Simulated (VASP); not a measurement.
All values below come from PBEsol GGA, VASP's PBE PAW potentials (set 64) (plane waves; VASP 6.6.1).

The input files of a VASP run:

**KPOINTS**
```
Automatic mesh
0
Gamma
11 11 11
0 0 0
```

INCAR:
```
SYSTEM = SnTe
PREC = Accurate
ENCUT = 500
EDIFF = 1E-6
NELM = 100
ALGO = Normal
LREAL = .FALSE.
LASPH = .TRUE.
ISMEAR = 1
SIGMA = 0.1
GGA = PS
LMAXMIX = 4
LWAVE = .FALSE.
LCHARG = .FALSE.
IBRION = 2
ISIF = 3
NSW = 40
EDIFFG = -0.02
PSTRESS = 300
```

**POSCAR**
```
SnTe
1
    0.0000000000     2.8276077064     2.8276077064
    2.8276077064    -0.0000000000     2.8276077064
    2.8276077064     2.8276077064     0.0000000000
Sn Te
1 1
Direct
  0.0000000000   0.0000000000   0.0000000000
  0.5000000000   0.5000000000   0.5000000000
```

POTCAR, in this order: Sn_d Te (PBE.64 set). Program: vasp_std.

Output

### OUTCAR
```
 ion  position               nearest neighbor table
   1  0.000  0.000  0.000-   2 2.83   2 2.83   2 2.83   2 2.83   2 2.83   2 2.83
   2  0.500  0.500  0.500-   1 2.83   1 2.83   1 2.83   1 2.83   1 2.83   1 2.83
  LATTYP: Found a face centered cubic cell.
 ALAT       =     5.6552154128
 Subroutine PRICEL returns:
 Original cell was already a primitive cell.
 Subroutine GETGRP returns: Found 48 space group operations
The static configuration has the point symmetry O_h .
The dynamic configuration has the point symmetry O_h .
 Subroutine INISYM returns: Found 48 space group operations
 Subroutine IBZKPT returns following result:
 Found     56 irreducible k-points:

 Following reciprocal coordinates:
            Coordinates               Weight
  0.000000  0.000000  0.000000      1.000000
  0.090909  0.000000  0.000000      8.000000
  0.181818  0.000000  0.000000      8.000000
  0.272727  0.000000  0.000000      8.000000
  0.363636  0.000000  0.000000      8.000000
  0.454545  0.000000  0.000000      8.000000
  0.090909  0.090909  0.000000      6.000000
  0.181818  0.090909  0.000000     24.000000
  0.272727  0.090909  0.000000     24.000000
  0.363636  0.090909  0.000000     24.000000
  0.454545  0.090909  0.000000     24.000000
 -0.454545  0.090909  0.000000     24.000000
 -0.363636  0.090909  0.000000     24.000000
 -0.272727  0.090909  0.000000     24.000000
 -0.181818  0.090909  0.000000     24.000000
 -0.090909  0.090909  0.000000     12.000000
  0.181818  0.181818  0.000000      6.000000
  0.272727  0.181818  0.000000     24.000000
  0.363636  0.181818  0.000000     24.000000
  0.454545  0.181818  0.000000     24.000000
 -0.454545  0.181818  0.000000     24.000000
 -0.363636  0.181818  0.000000     24.000000
 -0.272727  0.181818  0.000000     24.000000
 -0.181818  0.181818  0.000000     12.000000
...
```

**OSZICAR**
```
       N       E                     dE             d eps       ncg     rms          rms(c)
DAV:   1     0.129171078200E+03    0.12917E+03   -0.97423E+03  1610   0.179E+03
DAV:   2     0.310185038406E+01   -0.12607E+03   -0.12317E+03  1670   0.398E+02
DAV:   3    -0.693557204067E+01   -0.10037E+02   -0.98417E+01  2072   0.978E+01
DAV:   4    -0.716624979472E+01   -0.23068E+00   -0.23056E+00  1812   0.162E+01
DAV:   5    -0.717551070895E+01   -0.92609E-02   -0.92608E-02  2308   0.307E+00    0.102E+01
DAV:   6    -0.714447682441E+01    0.31034E-01   -0.18936E-02  2276   0.187E+00    0.620E+00
DAV:   7    -0.713057994233E+01    0.13897E-01   -0.17288E-02  2054   0.156E+00    0.189E-01
DAV:   8    -0.713021730276E+01    0.36264E-03   -0.20520E-03  2192   0.648E-01    0.103E-01
DAV:   9    -0.713023551724E+01   -0.18214E-04   -0.13358E-04  1928   0.786E-02    0.422E-02
DAV:  10    -0.713023522686E+01    0.29038E-06   -0.49951E-06  1946   0.248E-02
   1 F= 0.13361522E+01 E0= 0.13364021E+01  d E =0.133615E+01
```

File OUTCAR:
```
------------------------ aborting loop because EDIFF is reached ----------------------------------------
  FORCE on cell =-STRESS in cart. coord.  units (eV):
  Direction    XX          YY          ZZ          XY          YZ          ZX
  --------------------------------------------------------------------------------------
  Total        8.4649345      8.4649345      8.4649345      0.0000000      0.0000000      0.0000000
  in kB      299.9485171    299.9485171    299.9485171      0.0000000      0.0000000      0.0000000
  external PRESSURE =      -0.0514829 kB  Pullay stress =     300.0000000 kB
  volume of cell :       45.22
      direct lattice vectors                 reciprocal lattice vectors
     0.000000000  2.827607706  2.827607706    -0.176827924  0.176827924  0.176827924
     2.827607706  0.000000000  2.827607706     0.176827924 -0.176827924  0.176827924
     2.827607706  2.827607706  0.000000000     0.176827924  0.176827924 -0.176827924
 POSITION                                       TOTAL-FORCE (eV/Angst)
 -----------------------------------------------------------------------------------
      0.00000      0.00000      0.00000         0.000000     -0.000000      0.000000
      2.82761      2.82761      2.82761         0.000000      0.000000     -0.000000
 -----------------------------------------------------------------------------------
    total drift:                               -0.000000      0.000000      0.000000
  FREE ENERGIE OF THE ION-ELECTRON SYSTEM (eV)
  ---------------------------------------------------
  free  energy   TOTEN  =        -7.1302352269 eV

  energy  without entropy=       -7.1294856117  energy(sigma->0) =       -7.12998536
  enthalpy is  TOTEN    =         1.3361521940 eV   P V=        8.4663874209

 reached required accuracy - stopping structural energy minimisation
```
(Selected blocks of OUTCAR.)

The compound is SnTe in the rock salt structure, which distorts at low temperature. It was relaxed first under an external pressure of 30 GPa. Real SnTe leaves the rock salt structure well below this pressure; here the cell's symmetry holds it there, so this is a hypothetical compressed phase.
